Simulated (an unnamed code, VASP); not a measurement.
## One calculation of Zr2CF2, two programs

```xyz
5
Lattice="3.3473 0.0000 0.0000 -1.6736 2.8420 0.0000 0.0000 0.0000 34.0000" Properties=species:S:1:pos:R:3 pbc="T T T"
Zr    0.0000    1.9010   18.2235
Zr    1.6736    0.9410   15.7765
C     0.0000    0.0000   17.0000
F     1.6736    0.9592   19.5480
F     0.0000    1.8828   14.4520
```

Change from the starting cell: strain along x +0.020, atoms relaxed.

Alike in both runs: functional PBE; dispersion D3(BJ); k mesh 12 × 12 × 1; occupations gaussian, width 0.1 eV; no spin polarisation.

The unnamed code relaxed the structure, and its values are those at the end. VASP's run is a single point on that final structure, the one shown.

```csv
,VASP,unnamed code
version,VASP 6.6.1,unnamed code
potentials or method,"VASP PAW PBE potentials, release 64 (Zr_sv, C, F)","scalar-relativistic, plane waves, PAW"
plane-wave cutoff (eV),520,420
valence electrons in the cell,42,42
```

VASP gave:

| Property | Result |
| --- | --- |
| gap on the k mesh at the Fermi level (eV) | none |
| rms of the force components (eV/Å) | 0.008 |
| work function, face that differs most (eV) | 3.99 |

Q: Which values does the unnamed code return?

A: gap on the k mesh at the Fermi level (eV): none; rms of the force components (eV/Å): 0.003; work function, face that differs most (eV): 3.97.

A gap of «none» marks a metal or a gap that the smearing closes. The unnamed code warned: «stress_scf_threshold_loose».
